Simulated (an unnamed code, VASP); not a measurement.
# HfZr3S8: VASP beside the unnamed code, part 2 of 2

Wanted: the spread between two codes on one cell, functional and k mesh. The structure shown is the end of the unnamed-code relaxation below.

VASP 6.6.1 and the unnamed code.

So far: Set-up; the unnamed code: relaxation, PBEsol.

### 3. VASP: single point, PBEsol

Level of this step: PBEsol; plane waves and PAW (Hf_pv, Zr_sv, S) (VASP).

The same cell, functional, mesh and smearing now go to VASP, with its own data sets.

Lines of VASP's logs that name or quote its potential files are left out.

INCAR reads:

```
SYSTEM = HfZr3S8
PREC = Accurate
ENCUT = 500
EDIFF = 1E-06
NELM = 120
ISMEAR = -1
SIGMA = 0.02
LREAL = .FALSE.
ALGO = Normal
GGA = PS
NBANDS = 59
LASPH = .TRUE.
LORBIT = 11
LWAVE = .FALSE.
LCHARG = .FALSE.
ISIF = 2
GGA_COMPAT = .FALSE.
EFERMI = MIDGAP
KPAR = 2
```

POSCAR reads:

```
HfZr3S8
1.0
    7.2485073450      0.0000000000      0.0000000000
   -3.6242536725      6.2773915003      0.0000000000
    0.0000000000      0.0000000000     17.8984500000
Hf Zr S
1 3 8
Direct
    0.5000000000      0.5000000000      0.5000000000
    0.0000000000      0.0000000000      0.5000000000
    0.0000000000      0.5000000000      0.5000000000
    0.5000000000      0.0000000000      0.5000000000
    0.3345492515      0.1690985031      0.4191804147
    0.1690985031      0.3345492515      0.5808195853
    0.3345492515      0.6654507485      0.4191804147
    0.1666666667      0.8333333333      0.5810376360
    0.8333333333      0.1666666667      0.4189623640
    0.6654507485      0.3345492515      0.5808195853
    0.8309014969      0.6654507485      0.4191804147
    0.6654507485      0.8309014969      0.5808195853
```

KPOINTS reads:

```
Automatic mesh
0
Gamma
5 5 2
0 0 0
```

The projector-augmented-wave data sets are Hf_pv, Zr_sv and S (PBE family, release 64).

Run with:

```console
$ mpirun -np 2 vasp_std
```

Numbers of over 12 decimals in the logs are rounded to 6 here.

What it wrote:

```text
[banner, memory and clock lines left out]
running    2 mpi-ranks, on    1 nodes
 distrk:  each k-point on    1 cores,    2 groups
 distr:  one band on    1 cores,    1 groups

 POSCAR found type information on POSCAR HfZrS
 POSCAR found :  3 types and      12 ions
|                                                                             |
|               ----> ADVICE to this user running VASP <----                  |
|                                                                             |
|     You enforced a specific xc type in the INCAR file but a different       |
|     [... a line on the potential file left out ...]
|     I HOPE YOU KNOW WHAT YOU ARE DOING!                                     |
|                                                                             |

 LDA part: xc-table for (Slater+PW92), standard interpolation
 POSCAR, INCAR and KPOINTS ok, starting setup
 FFT: planning ... GRIDC
 FFT: planning ... GRID_SOFT
 FFT: planning ... GRID
 WAVECAR not read
 entering main loop
       N       E                     dE             d eps       ncg     rms          rms(c)
DAV:   1     0.808143283993E+03    0.80814E+03   -0.39458E+04  1436   0.122E+03
DAV:   2     0.102849774307E+02   -0.79786E+03   -0.78168E+03  1614   0.293E+02
DAV:   3    -0.916636574766E+02   -0.10195E+03   -0.10113E+03  1512   0.946E+01
DAV:   4    -0.988479783240E+02   -0.71843E+01   -0.71660E+01  2096   0.250E+01
DAV:   5    -0.992373777716E+02   -0.38940E+00   -0.38930E+00  1776   0.420E+00    0.600E+01
DAV:   6    -0.919002178610E+02    0.73372E+01   -0.23212E+01  1341   0.160E+01    0.379E+01
DAV:   7    -0.916209168154E+02    0.27930E+00   -0.55641E+00  1808   0.749E+00    0.109E+01
DAV:   8    -0.916031743277E+02    0.17742E-01   -0.63953E-01  1592   0.286E+00    0.257E+00
DAV:   9    -0.915840602830E+02    0.19114E-01   -0.71793E-02  1592   0.107E+00    0.105E+00
DAV:  10    -0.915811205297E+02    0.29398E-02   -0.14552E-02  1456   0.365E-01    0.347E-01
DAV:  11    -0.915801284387E+02    0.99209E-03   -0.19808E-03  1720   0.147E-01    0.158E-01
DAV:  12    -0.915802130295E+02   -0.84591E-04   -0.44886E-04  1568   0.741E-02    0.680E-02
DAV:  13    -0.915802377412E+02   -0.24712E-04   -0.64751E-04  1408   0.644E-02    0.294E-02
DAV:  14    -0.915806744829E+02   -0.43674E-03   -0.20014E-04  1504   0.325E-02    0.524E-02
DAV:  15    -0.915812896864E+02   -0.61520E-03   -0.12191E-04  1360   0.362E-02    0.353E-02
DAV:  16    -0.915812935124E+02   -0.38259E-05   -0.42149E-05  1328   0.204E-02    0.118E-02
DAV:  17    -0.915813785579E+02   -0.85045E-04   -0.14620E-05  1176   0.965E-03    0.847E-03
DAV:  18    -0.915814671798E+02   -0.88622E-04   -0.12846E-05  1132   0.625E-03    0.774E-03
DAV:  19    -0.915815935837E+02   -0.12640E-03   -0.57189E-06  1062   0.561E-03    0.594E-03
DAV:  20    -0.915816514387E+02   -0.57855E-04   -0.23075E-06  1071   0.339E-03    0.288E-03
DAV:  21    -0.915816954395E+02   -0.44001E-04   -0.27048E-06  1097   0.254E-03    0.113E-03
DAV:  22    -0.915817094207E+02   -0.13981E-04   -0.77984E-07   978   0.151E-03    0.125E-03
DAV:  23    -0.915817114584E+02   -0.20377E-05   -0.84826E-08   804   0.647E-04    0.198E-04
DAV:  24    -0.915817123505E+02   -0.89206E-06   -0.55333E-08   693   0.442E-04
   1 F= -.91581712E+02 E0= -.91581712E+02  d E =-.153815E-11
```

Hardware: 2 MPI ranks of Intel Xeon Platinum 8375C at 2.90GHz (Ice Lake), shared host.

Parts of OUTCAR (step 3):

```text
ion  position               nearest neighbor table
   1  0.500  0.500  0.500-   6 2.53  11 2.53   5 2.53  12 2.53   7 2.53  10 2.53   3 3.62   3 3.62
                             4 3.62   4 3.62   2 3.62   2 3.62
   2  0.000  0.000  0.500-   8 2.55   9 2.55   5 2.55  12 2.55  11 2.55   6 2.55   4 3.62   4 3.62
                             1 3.62   3 3.62   3 3.62   1 3.62
   3  0.000  0.500  0.500-   8 2.55   9 2.55   7 2.55  10 2.55   6 2.55  11 2.55   1 3.62   1 3.62
                             4 3.62   2 3.62   2 3.62   4 3.62
   4  0.500  0.000  0.500-   8 2.55   9 2.55   7 2.55  10 2.55   5 2.55  12 2.55   2 3.62   2 3.62
                             3 3.62   1 3.62   1 3.62   3 3.62
   5  0.335  0.169  0.419-   1 2.53   2 2.55   4 2.55
   6  0.169  0.335  0.581-   1 2.53   2 2.55   3 2.55
   7  0.335  0.665  0.419-   1 2.53   3 2.55   4 2.55
   8  0.167  0.833  0.581-   4 2.55   3 2.55   2 2.55
   9  0.833  0.167  0.419-   4 2.55   3 2.55   2 2.55
  10  0.665  0.335  0.581-   1 2.53   3 2.55   4 2.55
  11  0.831  0.665  0.419-   1 2.53   2 2.55   3 2.55
  12  0.665  0.831  0.581-   1 2.53   2 2.55   4 2.55

  LATTYP: Found a hexagonal cell.
 ALAT       =     7.2485073450
 C/A-ratio  =     2.4692601039

 Subroutine GETGRP returns: Found 12 space group operations
 (whereof  4 operations were pure point group operations)

The static configuration has the point symmetry C_2h.
 The point group associated with its full space group is D_3d.

 Found     10 irreducible k-points:

   k-points           NKPTS =     10   k-points in BZ     NKDIM =     10   number of bands    NBANDS=     59

   dimension x,y,z NGX =    54 NGY =   54 NGZ =  140
   dimension x,y,z NGXF=   108 NGYF=  108 NGZF=  280

   ENCUT  =  500.0 eV  36.75 Ry    6.06 a.u.  13.22 13.22 32.63*2*pi/ulx,y,z

   NELECT =      94.0000    total number of electrons

 k-points in reciprocal lattice and weights: Automatic mesh
   0.00000000  0.00000000  0.00000000       0.020
   0.20000000 -0.00000000  0.00000000       0.120
   0.40000000 -0.00000000  0.00000000       0.120
   0.20000000  0.20000000  0.00000000       0.120
   0.40000000  0.20000000  0.00000000       0.120
   0.00000000  0.00000000  0.50000000       0.020
   0.20000000 -0.00000000  0.50000000       0.120
   0.40000000 -0.00000000  0.50000000       0.120
   0.20000000  0.20000000  0.50000000       0.120
   0.40000000  0.20000000  0.50000000       0.120

 average (electrostatic) potential at core
       1 -44.8012       2 -86.3249       3 -86.3249       4 -86.3249       5 -93.2292
       6 -93.2292       7 -93.2292       8 -93.2503       9 -93.2503      10 -93.2292
      11 -93.2292      12 -93.2292

 E-fermi :  -2.3564

 k-point     1 :       0.0000    0.0000    0.0000
  band No.  band energies     occupation
    ...
     43      -3.8504      2.00000
     44      -3.8062      2.00000
     45      -3.7948      2.00000
     46      -2.8602      2.00000
     47      -2.8602      2.00000
     48      -1.8526      0.00000
     49      -1.8003      0.00000
     50      -1.8003      0.00000
     51      -1.1482      0.00000
     52      -1.1482      0.00000
    ...

 k-point     2 :       0.2000   -0.0000    0.0000
  band No.  band energies     occupation
    ...
     43      -4.0152      2.00000
     44      -3.8596      2.00000
     45      -3.5765      2.00000
     46      -3.5240      2.00000
     47      -3.1543      2.00000
     48      -1.7470      0.00000
     49      -1.4385      0.00000
     50      -1.4307      0.00000
     51      -1.0876      0.00000
     52      -0.7924      0.00000
    ...

 k-point     3 :       0.4000   -0.0000    0.0000
  band No.  band energies     occupation
    ...
     43      -4.0255      2.00000
     44      -3.8446      2.00000
     45      -3.6024      2.00000
     46      -3.5744      2.00000
     47      -3.3221      2.00000
     48      -1.5657      0.00000
     49      -1.2699      0.00000
     50      -0.8128      0.00000
     51      -0.7190      0.00000
     52      -0.2155      0.00000
    ...

  Total       -0.1777941     -0.1777941     -0.1345675      0.0000000      0.0000000      0.0000000
  in kB       -0.3497718     -0.3497718     -0.2647327      0.0000000      0.0000000      0.0000000
  external PRESSURE =      -0.3214254 kB  Pullay stress =       0.0000000 kB

  energy-cutoff  :      500.00
  volume of cell :      814.41
      direct lattice vectors                 reciprocal lattice vectors
     7.248507345  0.000000000  0.000000000     0.137959438  0.079650919  0.000000000
    -3.624253673  6.277391500  0.000000000     0.000000000  0.159301837  0.000000000
     0.000000000  0.000000000 17.898450000     0.000000000  0.000000000  0.055870760

 POSITION                                       TOTAL-FORCE (eV/Angst)
 -----------------------------------------------------------------------------------
      1.81213      3.13870      8.94923         0.000000      0.000000      0.000000
      0.00000      0.00000      8.94923         0.000000      0.000000      0.000000
     -1.81213      3.13870      8.94923         0.000000      0.000000      0.000000
      3.62425      0.00000      8.94923         0.000000      0.000000      0.000000
      1.81213      1.06150      7.50268         0.000000      0.034595      0.007831
      0.01322      2.10010     10.39577         0.029960      0.017298     -0.007831
      0.01322      4.17729      7.50268         0.029960     -0.017298      0.007831
     -1.81213      5.23116     10.39967         0.000000      0.000000      0.013584
      5.43638      1.04623      7.49878         0.000000      0.000000     -0.013584
      3.61103      2.10010     10.39577        -0.029960      0.017298     -0.007831
      3.61103      4.17729      7.50268        -0.029960     -0.017298      0.007831
      1.81213      5.21589     10.39577         0.000000     -0.034595     -0.007831
 -----------------------------------------------------------------------------------
    total drift:                                0.000000      0.000000      0.000000

  FREE ENERGIE OF THE ION-ELECTRON SYSTEM (eV)
  ---------------------------------------------------
  free  energy   TOTEN  =       -91.5817123505 eV

  energy  without entropy=      -91.5817123505  energy(sigma->0) =      -91.58171235

 total charge
# of ion       s       p       d       tot
------------------------------------------
    1        0.315   6.544   1.478   8.337
    2        2.178   6.026   1.471   9.675
    3        2.178   6.026   1.471   9.675
    4        2.178   6.026   1.471   9.675
    5        1.338   2.405   0.000   3.742
    6        1.338   2.405   0.000   3.742
    7        1.338   2.405   0.000   3.742
    8        1.339   2.401   0.000   3.740
    9        1.339   2.401   0.000   3.740
   10        1.338   2.405   0.000   3.742
   11        1.338   2.405   0.000   3.742
   12        1.338   2.405   0.000   3.742
--------------------------------------------------
tot         17.554  43.851   5.891  67.297

[... 3 further parts left out ...]
```

The run ends at a pressure of -0.03 GPa, with forces up to 0.035 eV/Å.

### 4. Side by side

Known differences besides the potentials themselves: the data sets hold 110 valence electrons in the unnamed code (on its PAW soft_1 files) and 94 in VASP; the cutoff is 600 eV in the unnamed code and 500 eV in VASP; the unnamed code makes its cores anew for this functional, VASP keeps those of its PBE data sets; the unnamed code's pressure holds a Pulay correction, VASP's none. Total energies have different zeros and are not compared.

Compared:

```tsv
quantity	unnamed code	VASP	difference
pressure (GPa)	0.00	-0.03	+0.03
gap on the k mesh (eV)	1.004	1.008	-0.003
```

The largest component of a force difference here is 31 meV/Å. A gap on the mesh is an upper bound, since the band edges may lie between its points; neither run holds spin-orbit coupling, which can move the band edges of a compound of Hf. Where the cell holds vacuum, a pressure given here is an average over it and none of the material.

### 5. Further runs

Further runs change the set-up of one program: the unnamed code's method, potentials or start, or VASP's data sets, cutoff or form of LDA. The table gives the unnamed code less VASP for each quantity, since a change that brings one quantity closer may part another.

```tsv
run	r.m.s. force difference (meV/Å)	pressure (GPa)	gap on the k mesh (eV)
as above	14	0.031	-0.0033
VASP with the data sets Hf_sv, Zr_sv and S and a cutoff of 600 eV	10	0.013	-0.0048
```

### 6. Summary of results

- r.m.s. force difference (single point, PBEsol): 14 meV/Å

What this shows: The r.m.s. force difference is 14 meV/Å (single point, PBEsol), beyond the 12 meV/Å picked in this series as the mark of a large difference. The data sets hold unlike numbers of valence electrons (110 in the unnamed code and 94 in VASP), so part of the differences may come from the potentials. Single point, PBEsol, VASP with the data sets Hf_sv, Zr_sv and S and a cutoff of 600 eV: r.m.s. force difference goes from 14 to 10 meV/Å; the difference in pressure goes from 0.031 to 0.013 GPa; the difference in gap on the k mesh goes from -0.0033 to -0.0048 eV. Such differences can come from data sets, numerical settings and the points named under the comparisons, not from the functional's error against experiment.

[Lines on the potential files, build, host, timing and source positions are cut from VASP's logs without a mark.]

[Logs are printed without paths, hosts, clocks, repeated set-up lines and the standing remarks that a program may print on its own settings, such as how far it seeks lower states.]

[Hosts, paths, dates, database ids (printed as entryN), source tags and the programs' standing remarks are cut or masked in the printed files.]

[VASP runs that did not converge can be left out without a line of their own.]
